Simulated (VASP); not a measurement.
Computed with PBE GGA, VASP's PBE PAW potentials (set 64) (plane waves; VASP).

The input files of a VASP run:

**INCAR**
```
# general
SYSTEM  = Ni3Si
PREC    = Accurate
ENCUT   = 520
LREAL   = .False.   # projection in real space or not
LASPH   = .True.

# electronic loop
EDIFF   = 1E-6
NELM    = 100   # most electronic steps
ALGO    = Normal   # blocked Davidson
LMAXMIX = 4

# smearing
ISMEAR  = 1
SIGMA   = 0.1   # width (eV)

# functional
GGA     = PE

# ions
IBRION  = 2   # conjugate gradients
NSW     = 60   # most ionic steps
ISIF    = 3   # ions, shape and volume
EDIFFG  = -0.02   # ionic stop

# output
LWAVE   = .False.
LCHARG  = .False.
```

File KPOINTS:
```
Automatic
0
Gamma
8 8 8
```

File POSCAR:
```
Ni3Si
1
    3.5100000000     0.0000000000     0.0000000000
    0.0000000000     3.5100000000     0.0000000000
    0.0000000000     0.0000000000     3.5100000000
Si Ni
1 3
Direct
  0.0000000000   0.0000000000   0.0000000000
  0.0000000000   0.5000000000   0.5000000000
  0.5000000000   0.0000000000   0.5000000000
  0.5000000000   0.5000000000   0.0000000000
```

POTCAR, in this order: Si Ni (PBE.64 set). Program: vasp_std.

### Question
What does the run give for the energy per atom (σ→0), volume per atom, band gap (on the k-mesh)?

### Answer

```
Item                                                        Result
------------------------  ----------------------------------------
energy per atom (σ→0)                               -5.920 eV/atom
band gap (on the k-mesh)  none (metal, semimetal or under 0.01 eV)
volume per atom                                      10.77 Å³/atom
```

OSZICAR:
```
...
DAV:   1    -0.236846564970E+02   -0.65302E-02   -0.70258E-02  1490   0.424E+00    0.695E-01
DAV:   2    -0.236845335005E+02    0.12300E-03   -0.81866E-02  1685   0.483E+00    0.576E-01
DAV:   3    -0.236785828067E+02    0.59507E-02   -0.23675E-02  1682   0.267E+00    0.104E-01
DAV:   4    -0.236784513872E+02    0.13142E-03   -0.78258E-04  1501   0.199E-01    0.317E-02
DAV:   5    -0.236784327272E+02    0.18660E-04   -0.44327E-05  1821   0.819E-02    0.165E-02
DAV:   6    -0.236784306971E+02    0.20301E-05   -0.97051E-06  2041   0.270E-02    0.458E-03
DAV:   7    -0.236784313458E+02   -0.64871E-06   -0.73193E-07   806   0.844E-03
   3 F= -.23678431E+02 E0= -.23678890E+02  d E =-.299401E-03
```

The compound is Ni3Si in the L1_2 structure. This run relaxes it. Symmetry was kept, so distortions that lower it aren't found. The start is a generated cubic cell with a = 3.51 Å. The run is not spin-polarised, so no magnetic state was tried.
